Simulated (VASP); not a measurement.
Input:

```
CELL_PARAMETERS angstrom
      5.87311     0.00000     0.00000
      0.00000     5.87311     0.00000
      0.00000     0.00000     5.87311
ATOMIC_POSITIONS crystal
  Cs 0.00000 0.00000 0.00000
  Pb 0.50000 0.50000 0.50000
  Br 0.50000 0.00000 0.50000
  Br 0.00000 0.50000 0.50000
  Br 0.50000 0.50000 0.00000
```

All values below come from PBEsol GGA, VASP's PBE PAW potentials (set 64) (plane waves; VASP). Settings: 480 eV cut-off, 6×6×6 Γ-centred mesh, Gaussian smearing of 0.050 eV, potentials Cs_sv Pb_d Br.

Unless said otherwise, spin-orbit coupling is left out, though it shifts the bands of the heavy elements here.

Each row applies one change to this cell, which was relaxed at other settings and keeps the small stress of the first row; at a fixed cut-off the stress holds a Pulay part, so it need not integrate to ΔE exactly. Stress is in GPa, positive when the cell is compressed; gaps are those on the k-mesh, and 0.00 means metallic.

```
change                      ΔE (meV/atom)    σxx    σyy    σzz  largest shear component, with its sign (GPa)  largest force (eV/Å)  gap (eV)
--------------------------  -------------  -----  -----  -----  --------------------------------------------  --------------------  --------
none                                  0.0  -0.01  -0.01  -0.01                                          0.00                 0.000      1.43
shear strain γ_xy = +0.5 %            0.0  -0.01  -0.01  -0.01                                         -0.02                 0.000      1.43
shear strain γ_xy = -0.5 %            0.0  -0.01  -0.01  -0.01                                          0.02                 0.000      1.43
shear strain γ_xy = +1.0 %            0.1  -0.01  -0.01  -0.01                                         -0.04                 0.000      1.42
shear strain γ_xy = -1.0 %            0.1  -0.01  -0.01  -0.01                                          0.04                 0.000      1.42
shear strain γ_xy = +1.5 %            0.1  -0.01  -0.01  -0.01                                         -0.06                 0.000      1.41
shear strain γ_xy = -1.5 %            0.1  -0.01  -0.01  -0.01                                          0.06                 0.000      1.41
shear strain γ_xy = +2.0 %            0.2  -0.01  -0.01  -0.01                                         -0.08                 0.000      1.40
shear strain γ_xy = -2.0 %            0.2  -0.01  -0.01  -0.01                                          0.08                 0.000      1.40
shear strain γ_xy = +2.5 %            0.3  -0.01  -0.01  -0.01                                         -0.10                 0.000      1.40
shear strain γ_xy = -2.5 %            0.3  -0.01  -0.01  -0.01                                          0.10                 0.000      1.40
shear strain γ_xy = +3.0 %            0.5  -0.01  -0.01  -0.01                                         -0.12                 0.000      1.39
shear strain γ_xy = -3.0 %            0.5  -0.01  -0.01  -0.01                                          0.12                 0.000      1.39
```

Failed runs are left out, and for metals the shear rows, which the mesh's noise covers.

The compound is CsPbBr3 in the cubic perovskite structure, the ideal cubic form; the compound distorts at low or room temperature.
